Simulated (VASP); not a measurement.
Input:

```xyz
3
Lattice="1.5032 -2.6036 0.0000 1.5032 2.6036 0.0000 0.0000 0.0000 3.2922" Properties=species:S:1:pos:R:3 pbc="T T T"
Al     3.0063     0.0000     3.2922
B      1.5032     0.8679     1.6461
B      1.5032    -0.8679     1.6461
```

Calculation: PBE GGA, VASP's PBE PAW potentials (set 64) (plane waves; VASP). Settings: 600 eV cut-off, 18×18×14 Γ-centred mesh, first-order Methfessel-Paxton smearing of 0.10 eV, potentials Al B.

Each row applies one change to this cell, which was relaxed at other settings and keeps the small stress of the first row; at a fixed cut-off the stress holds a Pulay part, so it need not integrate to ΔE exactly. Stress is in GPa, positive when the cell is compressed.

| change | ΔE (meV/atom) | σxx | σyy | σzz | largest shear component, with its sign (GPa) | largest force (eV/Å) |
|---|---|---|---|---|---|---|
| none | 0.0 | 0.21 | 0.21 | -0.15 | 0.00 | 0.000 |
| isotropic strain of +0.5 % | 1.0 | -2.98 | -2.98 | -2.05 | 0.00 | 0.000 |
| isotropic strain of -0.5 % | 1.3 | 3.66 | 3.66 | 1.80 | 0.00 | 0.000 |
| isotropic strain of +1.0 % | 4.2 | -5.95 | -5.95 | -3.86 | 0.00 | 0.000 |
| isotropic strain of -1.0 % | ___ | ___ | ___ | ___ | ___ | ___ |
| isotropic strain of +1.5 % | 9.5 | -8.76 | -8.76 | -5.58 | 0.00 | 0.000 |
| isotropic strain of -1.5 % | 11.2 | 11.23 | 11.23 | 6.11 | 0.00 | 0.000 |
| isotropic strain of +2.0 % | ___ | ___ | ___ | ___ | ___ | ___ |
| isotropic strain of -2.0 % | 20.0 | 15.29 | 15.29 | 8.55 | 0.00 | 0.000 |
| isotropic strain of +2.5 % | 26.0 | -13.92 | -13.92 | -8.66 | 0.00 | 0.000 |
| isotropic strain of -2.5 % | 31.5 | 19.60 | 19.60 | 11.16 | 0.00 | 0.000 |
| isotropic strain of +3.0 % | 37.1 | -16.27 | -16.27 | -10.10 | 0.00 | 0.000 |
| isotropic strain of -3.0 % | 45.8 | 24.19 | 24.19 | 13.94 | 0.00 | 0.000 |

Task: What belongs in the gaps?

Result: 
- isotropic strain of -1.0 %, ΔE (meV/atom): 5.0
- isotropic strain of -1.0 %, σxx: 7.36
- isotropic strain of -1.0 %, σyy: 7.36
- isotropic strain of -1.0 %, σzz: 3.87
- isotropic strain of -1.0 %, largest shear component, with its sign (GPa): 0.00
- isotropic strain of -1.0 %, largest force (eV/Å): 0.000
- isotropic strain of +2.0 %, ΔE (meV/atom): 16.8
- isotropic strain of +2.0 %, σxx: -11.42
- isotropic strain of +2.0 %, σyy: -11.42
- isotropic strain of +2.0 %, σzz: -7.17
- isotropic strain of +2.0 %, largest shear component, with its sign (GPa): 0.00
- isotropic strain of +2.0 %, largest force (eV/Å): 0.000

Failed runs are left out, and for metals the shear rows, which the mesh's noise covers.

The compound is AlB2 in the AlB2 type structure. The electron count is odd and the run is not spin-polarised, which forces a metal.
